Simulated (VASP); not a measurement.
Calculation: PBE GGA, VASP's PBE PAW potentials (set 64) (plane waves; VASP).

Input for VASP

File POSCAR:
```
CdGeAs2
1
   -3.4891994658     3.4891994658     2.6842028234
    3.4891994658    -3.4891994658     2.6842028234
    3.4891994658     3.4891994658    -2.6842028234
Cd Ge As
2 2 4
Direct
  0.0000000000   1.0000000000   0.0000000000
  0.7500000000   0.2500000000   0.5000000000
  0.5000000000   0.5000000000   0.0000000000
  0.2500000000   0.7500000000   0.5000000000
  0.8750000000   0.8648814769   0.4898814769
  0.1351185231   0.6250000000   0.0101185231
  0.3750000000   0.3851185231   0.5101185231
  0.6148814769   0.1250000000   0.9898814769
```

File KPOINTS:
```
Automatic mesh
0
Gamma
7 7 7
0 0 0
```

INCAR:
```
! general
SYSTEM   =  CdGeAs2
PREC     =  Accurate
ENCUT    =  500   ! plane-wave cut-off (eV)
LREAL    =  .FALSE.   ! projection in real space or not
LASPH    =  .TRUE.

! electronic loop
EDIFF    =  1E-6   ! SCF stop (eV)
NELM     =  100   ! most electronic steps
ALGO     =  Normal
LMAXMIX  =  4   ! l cut-off of mixed one-centre charges

! smearing
ISMEAR   =  1   ! Methfessel-Paxton
SIGMA    =  0.1   ! width (eV)

! functional
GGA      =  PE

! ions
IBRION   =  2
NSW      =  40
ISIF     =  3   ! ions, shape and volume
EDIFFG   =  -0.02   ! ionic stop
PSTRESS  =  450   ! kbar

! output
LWAVE    =  .FALSE.
LCHARG   =  .FALSE.
```

POTCAR, in this order: Cd Ge_d As (PBE.64 set). Program: vasp_std.

Output

OSZICAR:
```
       N       E                     dE             d eps       ncg     rms          rms(c)
DAV:   1     0.753971403080E+03    0.75397E+03   -0.33326E+04  4324   0.324E+03
DAV:   2     0.970432746937E+02   -0.65693E+03   -0.64041E+03  3440   0.909E+02
DAV:   3    -0.191739921542E+02   -0.11622E+03   -0.11411E+03  3861   0.202E+02
DAV:   4    -0.259476782160E+02   -0.67737E+01   -0.66960E+01  4109   0.528E+01
DAV:   5    -0.260948724936E+02   -0.14719E+00   -0.14677E+00  3970   0.850E+00    0.130E+01
DAV:   6    -0.252788407746E+02    0.81603E+00   -0.23035E+00  4034   0.154E+01    0.108E+01
DAV:   7    -0.252499845813E+02    0.28856E-01   -0.79602E-01  3976   0.429E+00    0.484E+00
DAV:   8    -0.252443982743E+02    0.55863E-02   -0.14631E-01  4074   0.353E+00    0.687E-01
DAV:   9    -0.252411503835E+02    0.32479E-02   -0.25047E-02  4010   0.182E+00    0.110E-01
DAV:  10    -0.252410615243E+02    0.88859E-04   -0.18575E-03  4129   0.294E-01    0.613E-02
DAV:  11    -0.252409600461E+02    0.10148E-03   -0.56405E-04  4101   0.209E-01    0.211E-02
DAV:  12    -0.252409731457E+02   -0.13100E-04   -0.14196E-04  3621   0.691E-02    0.170E-02
DAV:  13    -0.252409748123E+02   -0.16666E-05   -0.65817E-06  3664   0.264E-02    0.692E-03
DAV:  14    -0.252409735414E+02    0.12709E-05   -0.41419E-06  3211   0.236E-02    0.319E-03
DAV:  15    -0.252409734848E+02    0.56603E-07   -0.77017E-07  2061   0.432E-03
   1 F= 0.11472785E+02 E0= 0.11473126E+02  d E =0.114728E+02
       N       E                     dE             d eps       ncg     rms          rms(c)
DAV:   1    -0.509055665221E+02   -0.25665E+02   -0.53360E+02  4311   0.235E+02    0.444E+01
DAV:   2    -0.201731241350E+02    0.30732E+02   -0.94347E+01  4247   0.201E+02    0.145E+01
DAV:   3    -0.167250316590E+02    0.34481E+01   -0.10220E+01  4527   0.304E+01    0.772E+00
DAV:   4    -0.154249229223E+02    0.13001E+01   -0.19487E+00  5083   0.981E+00    0.227E+00
DAV:   5    -0.153978568313E+02    0.27066E-01   -0.18515E-01  3935   0.440E+00    0.150E+00
DAV:   6    -0.153859761469E+02    0.11881E-01   -0.41630E-02  3911   0.169E+00    0.705E-01
DAV:   7    -0.153865056240E+02   -0.52948E-03   -0.10845E-02  3862   0.937E-01    0.174E-01
DAV:   8    -0.153864101589E+02    0.95465E-04   -0.43489E-04  4219   0.211E-01    0.451E-02
DAV:   9    -0.153863630809E+02    0.47078E-04   -0.68925E-05  3750   0.728E-02    0.142E-02
DAV:  10    -0.153863613584E+02    0.17226E-05   -0.26376E-05  3748   0.350E-02    0.307E-03
DAV:  11    -0.153863614423E+02   -0.83970E-07   -0.34201E-06  3027   0.120E-02
   2 F= 0.13742711E+02 E0= 0.13743379E+02  d E =0.226993E+01
       N       E                     dE             d eps       ncg     rms          rms(c)
DAV:   1    -0.385278948680E+02   -0.23142E+02   -0.32635E+02  4080   0.266E+02    0.333E+01
DAV:   2    -0.265541233854E+02    0.11974E+02   -0.26533E+01  4203   0.654E+01    0.171E+01
DAV:   3    -0.243790327444E+02    0.21751E+01   -0.33871E+00  4073   0.193E+01    0.140E+01
DAV:   4    -0.233989319353E+02    0.98010E+00   -0.91480E-01  4104   0.682E+00    0.224E+00
DAV:   5    -0.233411730416E+02    0.57759E-01   -0.10021E-01  4538   0.303E+00    0.579E-01
DAV:   6    -0.233403110119E+02    0.86203E-03   -0.21806E-02  3739   0.970E-01    0.275E-01
DAV:   7    -0.233402232626E+02    0.87749E-04   -0.15064E-03  4131   0.229E-01    0.147E-01
DAV:   8    -0.233402665461E+02   -0.43284E-04   -0.19366E-04  4355   0.146E-01    0.199E-02
DAV:   9    -0.233402621492E+02    0.43970E-05   -0.97910E-06  4145   0.304E-02    0.108E-02
DAV:  10    -0.233402610627E+02    0.10864E-05   -0.23925E-06  2566   0.114E-02    0.206E-03
DAV:  11    -0.233402609616E+02    0.10116E-06   -0.36804E-07  1957   0.499E-03
   3 F= 0.11036290E+02 E0= 0.11036632E+02  d E =-.436495E+00
       N       E                     dE             d eps       ncg     rms          rms(c)
DAV:   1    -0.232317765680E+02    0.10848E+00   -0.12904E-01  4097   0.430E+00    0.555E-01
DAV:   2    -0.232260120744E+02    0.57645E-02   -0.13011E-02  4052   0.158E+00    0.263E-01
DAV:   3    -0.232249886952E+02    0.10234E-02   -0.20202E-03  4098   0.471E-01    0.196E-01
DAV:   4    -0.232247886393E+02    0.20006E-03   -0.64203E-04  3855   0.230E-01    0.701E-02
DAV:   5    -0.232247548902E+02    0.33749E-04   -0.16580E-04  3831   0.152E-01    0.129E-02
DAV:   6    -0.232247572480E+02   -0.23578E-05   -0.33340E-05  4012   0.404E-02    0.108E-02
DAV:   7    -0.232247569073E+02    0.34064E-06   -0.45814E-06  3008   0.219E-02
   4 F= 0.11034731E+02 E0= 0.11035022E+02  d E =-.438054E+00
       N       E                     dE             d eps       ncg     rms          rms(c)
DAV:   1    -0.231780008886E+02    0.46756E-01   -0.21730E-02  4102   0.177E+00    0.225E-01
DAV:   2    -0.231770410265E+02    0.95986E-03   -0.21479E-03  4054   0.643E-01    0.109E-01
DAV:   3    -0.231768708461E+02    0.17018E-03   -0.33316E-04  4098   0.193E-01    0.810E-02
DAV:   4    -0.231768430503E+02    0.27796E-04   -0.10354E-04  3854   0.919E-02    0.273E-02
DAV:   5    -0.231768371901E+02    0.58602E-05   -0.26211E-05  3508   0.603E-02    0.525E-03
DAV:   6    -0.231768379301E+02   -0.74003E-06   -0.54264E-06  3224   0.168E-02
   5 F= 0.11034715E+02 E0= 0.11034982E+02  d E =-.438070E+00
       N       E                     dE             d eps       ncg     rms          rms(c)
DAV:   1    -0.232476392143E+02   -0.70802E-01   -0.49226E-02  4056   0.254E+00    0.328E-01
DAV:   2    -0.232456317332E+02    0.20075E-02   -0.49438E-03  4121   0.944E-01    0.168E-01
DAV:   3    -0.232452540733E+02    0.37766E-03   -0.72637E-04  4098   0.271E-01    0.122E-01
DAV:   4    -0.232451508260E+02    0.10325E-03   -0.20923E-04  4251   0.129E-01    0.334E-02
DAV:   5    -0.232451428258E+02    0.80002E-05   -0.53462E-05  3907   0.840E-02    0.844E-03
DAV:   6    -0.232451420576E+02    0.76824E-06   -0.94419E-06  3638   0.215E-02
   6 F= 0.11034746E+02 E0= 0.11035026E+02  d E =0.315980E-04
       N       E                     dE             d eps       ncg     rms          rms(c)
DAV:   1    -0.232095787153E+02    0.35564E-01   -0.13886E-02  4064   0.134E+00    0.175E-01
DAV:   2    -0.232090000737E+02    0.57864E-03   -0.14140E-03  4118   0.506E-01    0.890E-02
DAV:   3    -0.232088980423E+02    0.10203E-03   -0.20808E-04  4114   0.145E-01    0.645E-02
DAV:   4    -0.232088812131E+02    0.16829E-04   -0.60458E-05  4235   0.695E-02    0.182E-02
DAV:   5    -0.232088783010E+02    0.29121E-05   -0.15531E-05  3514   0.454E-02    0.459E-03
DAV:   6    -0.232088788078E+02   -0.50682E-06   -0.26808E-06  2525   0.121E-02
   7 F= 0.11034626E+02 E0= 0.11034900E+02  d E =-.882256E-04
```

OUTCAR:
```
------------------------ aborting loop because EDIFF is reached ----------------------------------------
  FORCE on cell =-STRESS in cart. coord.  units (eV):
  Direction    XX          YY          ZZ          XY          YZ          ZX
  --------------------------------------------------------------------------------------
  Total       34.1763553     34.1763553     34.2374525      0.0000000      0.0000000      0.0000000
  in kB      449.1175724    449.1175724    449.9204615      0.0000000      0.0000000      0.0000000
  external PRESSURE =      -0.6147979 kB  Pullay stress =     450.0000000 kB
  volume of cell :      121.92
      direct lattice vectors                 reciprocal lattice vectors
    -3.409041140  3.409041140  2.622719255     0.000000000  0.146668808  0.190641831
     3.409041140 -3.409041140  2.622719255     0.146668808  0.000000000  0.190641831
     3.409041140  3.409041140 -2.622719255     0.146668808  0.146668808  0.000000000
 POSITION                                       TOTAL-FORCE (eV/Angst)
 -----------------------------------------------------------------------------------
      0.00000      0.00000     -0.00000         0.000000     -0.000000     -0.000000
      0.00000      3.40904      1.31136         0.000000     -0.000000     -0.000000
      0.00000      0.00000      2.62272         0.000000     -0.000000      0.000000
      3.40904      0.00000      1.31136        -0.000000     -0.000000     -0.000000
      1.63490      1.70452      3.27840        -0.019494     -0.000000     -0.000000
      1.70452     -1.63490      1.96704        -0.000000      0.019494     -0.000000
      1.77414      1.70452      0.65568         0.019494     -0.000000     -0.000000
      1.70452      5.04394     -0.65568         0.000000     -0.019494     -0.000000
 -----------------------------------------------------------------------------------
    total drift:                                0.000002      0.000002      0.000005
  FREE ENERGIE OF THE ION-ELECTRON SYSTEM (eV)
  ---------------------------------------------------
  free  energy   TOTEN  =       -23.2088788078 eV

  energy  without entropy=      -23.2080574978  energy(sigma->0) =      -23.20860504
  enthalpy is  TOTEN    =        11.0346263059 eV   P V=       34.2435051138

 reached required accuracy - stopping structural energy minimisation
```
(Selected blocks of OUTCAR.)

CONTCAR:
```
CdGeAs2
   1.00000000000000
    -3.4090411399334499    3.4090411399334499    2.6227192553763521
     3.4090411399334499   -3.4090411399334499    2.6227192553763521
     3.4090411399334499    3.4090411399334499   -2.6227192553763521
  Cd              Ge              As
     2     2     4
Direct
     0.0000000000000000    0.0000000000000000    0.0000000000000000
     0.7500000000000000    0.2500000000000000    0.5000000000000000
     0.5000000000000000    0.5000000000000000    0.0000000000000000
     0.2500000000000000    0.7500000000000000    0.5000000000000000
     0.8750000000000000    0.8647893913336984    0.4897893913336983
     0.1352106086663017    0.6250000000000000    0.0102106086663017
     0.3750000000000000    0.3852106086663017    0.5102106086663016
     0.6147893913336984    0.1250000000000000    0.9897893913336984
```

Energy and stress use the plane-wave basis of the starting cell.

The compound is CdGeAs2 in a hypothetical collapsed structure that keeps the space group of chalcopyrite (I-42d) but not its bonding: c/a is about 0.77 in the starting cell, where chalcopyrite has nearly 2, and each Cd has two Ge neighbours at 2.68 Å besides four As at 2.61 Å. This run relaxes it under an external pressure of 45 GPa. Symmetry was kept, so distortions that lower it aren't found.
